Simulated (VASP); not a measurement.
A 63-atom supercell of GaSb (zinc blende) holds Ga vacancy in charge state -1. It is relaxed twice, once without spin polarization (0 μB, levels partly filled by the smearing) and once with the total moment held at 2 μB. Method: PBE GGA, VASP's PBE PAW potentials (set 64) (plane waves; VASP). Settings: PREC = Normal, LREAL = Auto, ISYM = 0, NELECT = 254.0, EDIFF = 1E-5, 400 eV cut-off, 1×1×1 Γ-centred mesh, Gaussian smearing of 0.050 eV, potentials Ga Sb.

The cell is charged, with a uniform compensating background. The supercell is sampled at Γ alone, which is coarse: total energies, pressure and levels can be off, energies of defects by several tenths of an eV.

Q: Can these two runs tell which spin state lies lower?

A: No. In the energies extrapolated to zero smearing, the state with 2 μB lies lower by 0.01 eV, but in the free energies at the smearing used the order is reversed. The difference is within the error of the method.

The cell is a supercell with a defect, built from GaSb (zinc blende).
